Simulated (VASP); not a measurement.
# NbRu (F-43m) in VASP: notebook

Runs on NbRu. Level: PBEsol. Tasks: single point, relaxation of cell and atoms.

Everything below comes from runs of VASP 6.6.1. Logs are shortened: lines on timing, memory, paths and dates and some standing lists are left out, and cuts for length are marked.

## 1. The cell of the first run

Symmetry: F-43m, No. 216, cubic system. Conventional cell: a = 5.636 Å, b = 5.636 Å, c = 5.636 Å, α = 90.00°, β = 90.00°, γ = 90.00°. Nb (site symmetry -43m) has 4 Ru at 2.44 Å within 3.2 Å. Ru (site symmetry -43m) has 4 Nb at 2.44 Å within 3.2 Å.

## 2. Single point, PBEsol

Contents of INCAR:

```
SYSTEM = NbRu
PREC     = Accurate       ! precision mode
ENCUT    = 500            ! plane-wave cutoff, eV
EDIFF    = 1E-6           ! SCF threshold, eV
ISMEAR   = 0              ! smearing method
SIGMA    = 0.1            ! smearing width, eV
LREAL    = .FALSE.        ! projectors in reciprocal space
LASPH    = .TRUE.         ! aspherical terms in the spheres
NELM     = 120            ! most SCF steps
ALGO     = Normal         ! electronic algorithm
ISIF     = 2              ! what is computed and relaxed
LWAVE    = .FALSE.        ! write WAVECAR
LCHARG   = .TRUE.         ! write CHGCAR
GGA      = PS             ! functional
LELF     = .TRUE.         ! ELF
LVHAR    = .TRUE.       
NBANDS   = 20             ! bands
GGA_COMPAT= .FALSE.
```

Contents of KPOINTS:

```
regular mesh
0
G
  8 8 8
  0 0 0
```

Contents of POSCAR:

```
NbRu
1.0
    0.0000000000      2.8180359805      2.8180359805
    2.8180359805      0.0000000000      2.8180359805
    2.8180359805      2.8180359805      0.0000000000
Nb Ru
1 1
Direct
    0.0000000000      0.0000000000      0.0000000000
    0.2500000000      0.2500000000      0.2500000000
```

Potentials or basis: VASP PAW PBE potentials, release 64 (Nb_sv, Ru_pv).

Launch:

```
cat potpaw_PBE.64/Nb_sv/POTCAR potpaw_PBE.64/Ru_pv/POTCAR > POTCAR
mpirun -np 1 vasp_std > vasp.out
```

OUTCAR:

```text
SYSTEM = NbRu
   PREC = Accurate
   ENCUT = 500
   EDIFF = 1E-6
   ISMEAR = 0
   LREAL = .FALSE.
   LASPH = .TRUE.
   NELM = 120
   ISIF = 2
   GGA = PS

 ion  position               nearest neighbor table
   1  0.000  0.000  0.000-   2 2.44   2 2.44   2 2.44   2 2.44
   2  0.250  0.250  0.250-   1 2.44   1 2.44   1 2.44   1 2.44

  LATTYP: Found a face centered cubic cell.
 ALAT       =     5.6360719610

  Lattice vectors:

 A1 = (   0.0000000000,   2.8180359805,   2.8180359805)
 A2 = (   2.8180359805,   0.0000000000,   2.8180359805)
 A3 = (   2.8180359805,   2.8180359805,   0.0000000000)

Analysis of symmetry for initial positions (statically):
=====================================================================
 Subroutine PRICEL returns:
 Original cell was already a primitive cell.

 Routine SETGRP: Setting up the symmetry group for a
 face centered cubic supercell.

 Subroutine GETGRP returns: Found 24 space group operations
 (whereof 24 operations were pure point group operations)
 out of a pool of 48 trial point group operations.

The static configuration has the point symmetry T_d .

Analysis of symmetry for dynamics (positions and initial velocities):
=====================================================================
 Subroutine PRICEL returns:
 Original cell was already a primitive cell.

 Routine SETGRP: Setting up the symmetry group for a
 face centered cubic supercell.

 Subroutine GETGRP returns: Found 24 space group operations
 (whereof 24 operations were pure point group operations)
 out of a pool of 48 trial point group operations.

The dynamic configuration has the point symmetry T_d .

 Subroutine INISYM returns: Found 24 space group operations
 (whereof 24 operations are pure point group operations),
 and found     1 'primitive' translations

----------------------------------------------------------------------------------------

                                     Primitive cell

  volume of cell :      44.7579

  direct lattice vectors                    reciprocal lattice vectors
     0.000000000  2.818035980  2.818035980    -0.177428537  0.177428537  0.177428537
     2.818035980  0.000000000  2.818035980     0.177428537 -0.177428537  0.177428537
     2.818035980  2.818035980  0.000000000     0.177428537  0.177428537 -0.177428537

  length of vectors
     3.985304703  3.985304703  3.985304703     0.307315240  0.307315240  0.307315240

  position of ions in fractional coordinates (direct lattice)
[... 77 lines left out ...]
   ENCUT  =  500.0 eV  36.75 Ry    6.06 a.u.   7.27  7.27  7.27*2*pi/ulx,y,z
   NELM   =    120;   NELMIN=  2; NELMDL= -5     # of ELM steps
   EDIFF  = 0.1E-05   stopping-criterion for ELM
   LREAL  =      F    real-space projection
   EDIFFG = 0.1E-04   stopping-criterion for IOM
   NSW    =      0    number of steps for IOM
   IBRION =     -1    ionic relax: 0-MD 1-quasi-New 2-CG
   NFREE  =      0    steps in history (QN), initial steepest desc. (CG)
   ISIF   =      2    stress and relaxation
   ISYM   =      2    0-nonsym 1-usesym 2-fastsym
   POTIM  = 0.5000    time-step for ionic-motion
   TEBEG  =    0.0;   TEEND  =   0.0 temperature during run
   PSTRESS=    0.0 pullay stress
   NELECT =      27.0000    total number of electrons
   NUPDOWN=      -1.0000    fix difference up-down
   EMIN   =  10.00;   EMAX   =-10.00  energy-range for DOS
   EFERMI =   0.00;   METHOD = LEGACY
   ISMEAR =     0;   SIGMA  =   0.10  broadening in eV -4-tet -1-fermi 0-gaus
   EFERMI_NEDOS =   21; number of points for ismear=-14 and -15
   IALGO  =     38    algorithm
   IMIX   =      4    mixing-type and parameters
     AMIX     =   0.40;   BMIX     =  1.00
     AMIX_MAG =   1.60;   BMIX_MAG =  1.00
  volume/ion in A,a.u.               =      22.38       151.02
  Fermi-wavevector in a.u.,A,eV,Ry     =   1.383268  2.613997 26.033787  1.913429
  Thomas-Fermi vector in A             =   2.507881
   LORBIT       =      0    0 simple, 1 ext, 2 COOP (PROOUT), +10 PAW based schemes
   GGA     = PS    functional components
   LHFCALC =     F    Hartree Fock is set to
   AEXX    =    0.0000 exact exchange contribution
   IVDW    =     0    specifies the selected vdW correction
   LEPSILON=     F    determine dielectric tensor
   LRPA    =     F    only Hartree local field effects (RPA)
 non-spin polarized calculation
 Gauss-broadening in eV      SIGMA  =   0.10
  energy-cutoff  :      500.00
  volume of cell :       44.76
 maximum number of plane-waves:      1158
 NGX is ok and might be reduce to    30
   NGX = 15   NGY = 15   NGZ = 15

 number of electron      27.0000004 magnetization

 Free energy of the ion-electron system (eV)
  ---------------------------------------------------
  ext. energy  EPLUGINS =         0.00000000
  ---------------------------------------------------
  free energy    TOTEN  =       -18.39425833 eV

  energy without entropy =      -18.37134356  energy(sigma->0) =      -18.38280094

 E-fermi :   7.0407     XC(G=0): -11.0593

 val. band max:        7.0193012372   @ k =   0.5000   0.2500   0.0000
 cond. band min:       7.0429364609   @ k =   0.5000   0.2500   0.1250
 fundamental gap:      0.0236352237
 Fermi energy:         7.0406666993

 k-point     1 :       0.0000    0.0000    0.0000
  band No.  band energies     occupation
      1     -47.6384      2.00000
      2     -34.8347      2.00000
      3     -34.8347      2.00000
      4     -34.8347      2.00000
      5     -23.7491      2.00000
      6     -23.7491      2.00000
[... 541 lines left out ...]
     19      11.4154      0.00000
     20      14.6786      0.00000

 [... further k-points ...]

------------------------ aborting loop because EDIFF is reached ----------------------------------------

  FORCE on cell =-STRESS in cart. coord.  units (eV):
  Direction    XX          YY          ZZ          XY          YZ          ZX
  --------------------------------------------------------------------------------------
  -------------------------------------------------------------------------------------
  Total        0.0261750      0.0261750      0.0261750     -0.0000000      0.0000000      0.0000000
  in kB        0.9369747      0.9369747      0.9369747     -0.0000000      0.0000000      0.0000000
  external PRESSURE =       0.9369747 kB  Pullay stress =       0.0000000 kB

 VOLUME and BASIS-vectors are now :
 -----------------------------------------------------------------------------
  energy-cutoff  :      500.00
  volume of cell :       44.76
      direct lattice vectors                 reciprocal lattice vectors
     0.000000000  2.818035980  2.818035980    -0.177428537  0.177428537  0.177428537
     2.818035980  0.000000000  2.818035980     0.177428537 -0.177428537  0.177428537
     2.818035980  2.818035980  0.000000000     0.177428537  0.177428537 -0.177428537

 POSITION                                       TOTAL-FORCE (eV/Angst)
 -----------------------------------------------------------------------------------
      0.00000      0.00000      0.00000         0.000000      0.000000     -0.000000
      1.40902      1.40902      1.40902        -0.000000     -0.000000      0.000000
 -----------------------------------------------------------------------------------
    total drift:                                0.000001      0.000001      0.000001

  FREE ENERGIE OF THE ION-ELECTRON SYSTEM (eV)
  ---------------------------------------------------
  free  energy   TOTEN  =       -18.3942583293 eV

  energy  without entropy=      -18.3713435557  energy(sigma->0) =      -18.38280094
```

Run time: 16 s. Hardware: 1 thread of Intel Xeon 6975P-C (Granite Rapids), shared host; peak memory 0.18 GiB.

What came out:

```yaml
Free_energy: -18.3943 eV
Pressure: 0.1 GPa
Band_gap_on_the_k_mesh: zero (an odd number of electrons rules out a gap without spin polarisation)
```

Levels at points of the mesh, in eV from the Fermi level:
```csv
k point,band 10,band 11,band 12,band 13,band 14,band 15,band 16,band 17
"(0.00, 0.00, 0.00)",-2.72,-1.92,-1.92,-1.92,0.97,0.97,0.97,3.91
"(0.50, 0.00, 0.00)",-2.47,-2.38,-2.18,-2.18,0.04,1.83,1.83,3.38
"(0.50, 0.50, 0.00)",-2.15,-2.15,-0.93,-0.45,-0.35,1.29,3.65,3.65
```

Caveat: the PAW data sets were made with another functional, which shifts forces and pressure a little.

[end of part 1 of 2]

The gap in the log of VASP goes by the Fermi energy; the results here count the filled bands.